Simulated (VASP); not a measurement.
# A slab model of 2 units of SrZrO3 (001), ZrO2 faces on Au(100), part 2 of 5

How does 2 units of SrZrO3 (001), ZrO2 faces on Au(100) behave as a surface?

VASP 6.6.1; PBE; plane waves and PAW (Au, Zr_sv, O, Sr_sv).

So far. Step 2 (Relaxing the slab): The run used up its steps with a largest force of 0.04 eV/Å at its last finished step, so it is continued.

## Step 3: Going on with the relaxation

The relaxation goes on from where it stopped.

File INCAR:

```
SYSTEM = Sr2Zr3Au8O8
PREC = Normal
ENCUT = 400
EDIFF = 1E-05
NELM = 120
ISMEAR = -1
SIGMA = 0.1
LREAL = Auto
ALGO = Fast
GGA = PE
NBANDS = 119
LASPH = .TRUE.
LORBIT = 11
LWAVE = .FALSE.
LCHARG = .FALSE.
KPAR = 4
IBRION = 1
NSW = 40
ISIF = 2
EDIFFG = -0.03
POTIM = 0.3
MAXMIX = 40
IDIPOL = 3
LDIPOL = .TRUE.
DIPOL = 0.5 0.5 0.517
```

File POSCAR:

```
Sr2Zr3Au8O8
1.0
    4.1000000000      0.0000000000      0.0000000000
    0.0000000000      4.1000000000      0.0000000000
    0.0000000000      0.0000000000     34.4171054002
Au Zr O Sr
8 3 8 2
Direct
    0.0000000000      0.5000000000      0.2478399767
    0.5000000000      0.0000000000      0.2478867222
    0.0000000000      0.0000000000      0.3085771142
    0.5000000000      0.5000000000      0.3085771142
    0.0000000000      0.5000000000      0.3695738755
    0.5000000000      0.0000000000      0.3705612677
    0.0000000000      0.0000000000      0.4309640359
    0.5000000000      0.5000000000      0.4309640359
    0.5000000000      0.0000000000      0.5051668409
    0.5000000000      0.0000000000      0.6252199760
    0.5000000000      0.0000000000      0.7444546858
    0.0000000000      0.0000000000      0.5088968844
    0.5000000000      0.5000000000      0.5088968844
    0.5000000000      0.0000000000      0.5641923832
    0.0000000000      0.0000000000      0.6254978518
    0.5000000000      0.5000000000      0.6254978518
    0.5000000000      0.0000000000      0.6867437777
    0.0000000000      0.0000000000      0.7447378679
    0.5000000000      0.5000000000      0.7447378679
    0.0000000000      0.5000000000      0.5631790775
    0.0000000000      0.5000000000      0.6901931481
```

File KPOINTS:

```
Automatic mesh
0
Gamma
8 8 1
0 0 0
```

Potentials, in the order of the species: Au, Zr_sv, O and Sr_sv (PBE family, release 64).

On the command line:

```sh
mpirun -np 4 vasp_std
```

What it wrote:

```text
[... set-up lines as in an earlier step ...]
 entering main loop
       N       E                     dE             d eps       ncg     rms          rms(c)
DAV:   1     0.150251284397E+04    0.15025E+04   -0.84153E+04  3754   0.121E+03
DAV:   2    -0.781514581000E+01   -0.15103E+04   -0.14398E+04  4089   0.343E+02
DAV:   3    -0.149148224460E+03   -0.14133E+03   -0.13886E+03  4404   0.972E+01
DAV:   4    -0.159455084900E+03   -0.10307E+02   -0.10241E+02  5884   0.216E+01
DAV:   5    -0.160228377373E+03   -0.77329E+00   -0.77277E+00  5484   0.396E+00    0.569E+01
RMM:   6    -0.163854984818E+03   -0.36266E+01   -0.11258E+02  3693   0.223E+01    0.481E+01
RMM:   7    -0.110100624195E+04   -0.93715E+03   -0.29581E+02  5292   0.367E+01    0.101E+02
RMM:   8    -0.325375783796E+03    0.77563E+03   -0.10082E+02  4399   0.165E+01    0.684E+01
RMM:   9    -0.145538646196E+03    0.17984E+03   -0.37707E+01  3811   0.124E+01    0.279E+01
RMM:  10    -0.142840177210E+03    0.26985E+01   -0.16924E+01  3851   0.850E+00    0.183E+01
RMM:  11    -0.156630335550E+03   -0.13790E+02   -0.23513E+01  4225   0.785E+00    0.347E+01
RMM:  12    -0.139232566074E+03    0.17398E+02   -0.84981E+00  4259   0.529E+00    0.134E+01
RMM:  13    -0.137432940089E+03    0.17996E+01   -0.22042E+00  4072   0.316E+00    0.966E+00
RMM:  14    -0.136410463123E+03    0.10225E+01   -0.82784E-01  4353   0.183E+00    0.788E+00
RMM:  15    -0.135430366285E+03    0.98010E+00   -0.95257E-01  4413   0.192E+00    0.598E+00
RMM:  16    -0.134773562621E+03    0.65680E+00   -0.41739E-01  4418   0.134E+00    0.474E+00
RMM:  17    -0.134393693723E+03    0.37987E+00   -0.35538E-01  4555   0.123E+00    0.354E+00
RMM:  18    -0.134325102526E+03    0.68591E-01   -0.10669E-01  5218   0.602E-01    0.320E+00
RMM:  19    -0.134244805504E+03    0.80297E-01   -0.47537E-02  5125   0.422E-01    0.287E+00
RMM:  20    -0.134109601829E+03    0.13520E+00   -0.68066E-01  5940   0.166E+00    0.109E+00
RMM:  21    -0.134103316939E+03    0.62849E-02   -0.92927E-02  5471   0.567E-01    0.683E-01
RMM:  22    -0.134069438753E+03    0.33878E-01   -0.31071E-02  5283   0.349E-01    0.566E-01
RMM:  23    -0.134055080315E+03    0.14358E-01   -0.13721E-02  5582   0.225E-01    0.522E-01
RMM:  24    -0.134020661577E+03    0.34419E-01   -0.95258E-03  4985   0.211E-01    0.390E-01
RMM:  25    -0.134005614219E+03    0.15047E-01   -0.58593E-03  5228   0.149E-01    0.311E-01
RMM:  26    -0.133990067257E+03    0.15547E-01   -0.49120E-03  5270   0.137E-01    0.241E-01
RMM:  27    -0.133968641156E+03    0.21426E-01   -0.86373E-03  5335   0.161E-01    0.154E-01
RMM:  28    -0.133964353871E+03    0.42873E-02   -0.23098E-03  5491   0.871E-02    0.133E-01
RMM:  29    -0.133955654151E+03    0.86997E-02   -0.35343E-03  5314   0.102E-01    0.105E-01
RMM:  30    -0.133949314919E+03    0.63392E-02   -0.45280E-03  5402   0.112E-01    0.836E-02
WARNING in EDDRMM: call to ZHEGV failed, returncode =   8  4     27
RMM:  31    -0.133948830803E+03    0.48412E-03   -0.89671E-04  5426   0.579E-02    0.743E-02
WARNING in EDDRMM: call to ZHEGV failed, returncode =   6  3     46
RMM:  32    -0.133948258062E+03    0.57274E-03   -0.54139E-04  5027   0.440E-02    0.670E-02
RMM:  33    -0.133946564264E+03    0.16938E-02   -0.93704E-04  5189   0.508E-02    0.502E-02
RMM:  34    -0.133944141377E+03    0.24229E-02   -0.35775E-03  5712   0.913E-02    0.359E-02
WARNING in EDDRMM: call to ZHEGV failed, returncode =   6  3     29
RMM:  35    -0.133943963175E+03    0.17820E-03   -0.12784E-03  5438   0.579E-02    0.219E-02
RMM:  36    -0.133944014161E+03   -0.50987E-04   -0.36054E-04  4600   0.349E-02    0.163E-02
RMM:  37    -0.133944041804E+03   -0.27643E-04   -0.29172E-04  4482   0.299E-02    0.136E-02
RMM:  38    -0.133944045804E+03   -0.39998E-05   -0.13263E-04  3697   0.236E-02    0.976E-03
RMM:  39    -0.133944054736E+03   -0.89321E-05   -0.96162E-05  3406   0.190E-02
   1 F= -.13394405E+03 E0= -.13390260E+03  d E =-.133944E+03
 BRION: g(F)=  0.324E-03 g(S)=  0.000E+00
 bond charge predicted
       N       E                     dE             d eps       ncg     rms          rms(c)
DAV:   1    -0.133944178626E+03   -0.13282E-03   -0.48619E-02  4008   0.706E-01    0.842E-02
RMM:   2    -0.133949601858E+03   -0.54232E-02   -0.11413E-02  3824   0.203E-01    0.115E-01
RMM:   3    -0.133944300941E+03    0.53009E-02   -0.90118E-03  3607   0.184E-01    0.653E-02
RMM:   4    -0.133944580607E+03   -0.27967E-03   -0.73432E-04  3657   0.726E-02    0.462E-02
RMM:   5    -0.133944577854E+03    0.27529E-05   -0.21965E-04  3905   0.334E-02    0.337E-02
RMM:   6    -0.133944345735E+03    0.23212E-03   -0.25662E-04  3681   0.300E-02    0.152E-02
RMM:   7    -0.133944311411E+03    0.34324E-04   -0.17165E-04  3724   0.214E-02    0.103E-02
RMM:   8    -0.133944281260E+03    0.30150E-04   -0.77862E-05  3576   0.146E-02    0.390E-03
WARNING in EDDRMM: call to ZHEGV failed, returncode =   8  4     67
RMM:   9    -0.133944281298E+03   -0.37537E-07   -0.30401E-05  2495   0.900E-03
   2 F= -.13394428E+03 E0= -.13390282E+03  d E =-.226562E-03
 BRION: g(F)=  0.997E-04 g(S)=  0.000E+00 retain N=  1 mean eig= 0.82
 eig:   0.822
 reached required accuracy - stopping structural energy minimisation
```

Elapsed: 3 min, on 4 MPI ranks of Intel Xeon 6975P-C (Granite Rapids), shared host; peak memory 2.3 GiB; 12 min of CPU time.

OUTCAR, selected parts (step 3):

```text
 Found     15 irreducible k-points:

   NELECT =     192.0000    total number of electrons

 dipolmoment           0.000000      0.000000     -0.124920 electrons x Angstroem

 E-fermi :   1.7967

 k-point     1 :       0.0000    0.0000    0.0000
  band No.  band energies     occupation
    ...
     92       0.4346      2.00000
     93       0.5711      1.99999
     94       0.5711      1.99999
     95       0.7063      1.99996
     96       1.6594      1.59567
     97       3.2053      0.00000
     98       3.5744      0.00000
     99       3.5744      0.00000
    100       4.0950      0.00000
    101       4.2710      0.00000
    ...

 k-point     2 :       0.1250    0.0000    0.0000
  band No.  band energies     occupation
    ...
     91       0.1859      2.00000
     92       0.2017      2.00000
     93       0.3636      2.00000
     94       0.4603      2.00000
     95       0.4822      2.00000
     96       1.9229      0.44135
     97       2.7020      0.00023
     98       3.6146      0.00000
     99       3.8433      0.00000
    100       4.1171      0.00000
    ...

  Total        0.7648152      0.7648152     -4.2929812      0.0000000      0.0000000      0.0000000
  in kB        2.1179954      2.1179954    -11.8885122      0.0000000      0.0000000      0.0000000
  external PRESSURE =      -2.5508405 kB  Pullay stress =       0.0000000 kB

 POSITION                                       TOTAL-FORCE (eV/Angst)
 -----------------------------------------------------------------------------------
      0.00000      2.05000      8.52978         0.000000      0.000000     -0.004910
      2.05000      0.00000      8.53137         0.000000      0.000000     -0.005542
      0.00000      0.00000     10.61996         0.000000      0.000000     -0.009176
      2.05000      2.05000     10.61996         0.000000      0.000000     -0.009176
      0.00000      2.05000     12.72010         0.000000      0.000000      0.003271
      2.05000      0.00000     12.75383         0.000000      0.000000      0.001358
      0.00000      0.00000     14.83172         0.000000      0.000000     -0.020691
      2.05000      2.05000     14.83172         0.000000      0.000000     -0.020691
      2.05000      0.00000     17.38562         0.000000      0.000000      0.006756
      2.05000      0.00000     21.51773         0.000000      0.000000      0.009191
      2.05000      0.00000     25.62067         0.000000      0.000000      0.008977
      0.00000      0.00000     17.51555         0.000000      0.000000      0.018819
      2.05000      2.05000     17.51555         0.000000      0.000000      0.018819
      2.05000      0.00000     19.41911         0.000000      0.000000     -0.007617
      0.00000      0.00000     21.52768         0.000000      0.000000     -0.003973
      2.05000      2.05000     21.52768         0.000000      0.000000     -0.003973
      2.05000      0.00000     23.63686         0.000000      0.000000     -0.024261
      0.00000      0.00000     25.63218         0.000000      0.000000      0.009625
      2.05000      2.05000     25.63218         0.000000      0.000000      0.009625
      0.00000      2.05000     19.38352         0.000000      0.000000      0.023863
      0.00000      2.05000     23.75405         0.000000      0.000000     -0.000294
 -----------------------------------------------------------------------------------
    total drift:                               -0.000000      0.000000     -0.006515

  FREE ENERGIE OF THE ION-ELECTRON SYSTEM (eV)
  ---------------------------------------------------
  free  energy   TOTEN  =      -133.9442812978 eV

  energy  without entropy=     -133.8613536515  energy(sigma->0) =     -133.90281747

 reached required accuracy - stopping structural energy minimisation

 vacuum level on the upper side and lower side of the slab         5.234         6.571

 total charge
# of ion       s       p       d       tot
------------------------------------------
    1        0.553   0.223   8.782   9.558
    2        0.553   0.224   8.781   9.558
    3        0.519   0.319   8.768   9.606
    4        0.519   0.319   8.768   9.606
    5        0.519   0.321   8.770   9.610
    6        0.518   0.326   8.761   9.604
    7        0.550   0.271   8.769   9.589
    8        0.550   0.271   8.769   9.589
    9        2.201   6.074   1.477   9.751
   10        2.206   6.100   1.465   9.771
   11        2.206   6.073   1.527   9.806
   12        1.597   3.489   0.000   5.085
   13        1.597   3.489   0.000   5.085
   14        1.588   3.502   0.000   5.090
   15        1.591   3.511   0.000   5.102
   16        1.591   3.511   0.000   5.102
   17        1.588   3.510   0.000   5.098
   18        1.591   3.503   0.000   5.095
   19        1.591   3.503   0.000   5.095
   20        1.994   5.772   0.168   7.933
   21        1.995   5.770   0.170   7.935
--------------------------------------------------
tot         27.616  60.081  74.971 162.669

[... 8 parts as in an earlier step ...]

[... 6 further parts left out ...]
```

The run keeps the 8 symmetry operations of its start, so it cannot find a distortion of lower symmetry.

No atom moved by 0.005 Å in the relaxation.

This step gave:

* electronic cycles: 48
* electrons: 192
* free energy (TOTEN): -133.9443 eV
* energy at zero smearing: -133.9028 eV
* Fermi energy: 1.797 eV
* labelled metallic, from the levels on this mesh: yes
* dipole moment: 0, 0, -0.1249 e·Å

The run ended after 2 ionic steps, 0.000 eV below its first step, once the forces on the free atoms met EDIFFG = -0.03.

Only the dipole across the slab is computed (IDIPOL = 3); zeros along the plane are no results.

VASP counts the dipole in electrons times Å, so a positive number points the physical dipole along −c.

(Part 2 of 5 ends here.)

[Lines on the potential files, build, host, timing and source positions are cut from VASP's logs without a mark.]

[Logs are printed without paths, hosts, clocks, repeated set-up lines and the standing remarks that a program may print on its own settings, such as how far it seeks lower states.]

[Hosts, paths, dates, database ids (printed as entryN), source tags and the programs' standing remarks are cut or masked in the printed files.]

[In band tables of VASP the shares of atoms and orbitals are scaled to a sum of 1 inside the atoms' spheres.]

[Runs that stopped without an error message from VASP are left out.]
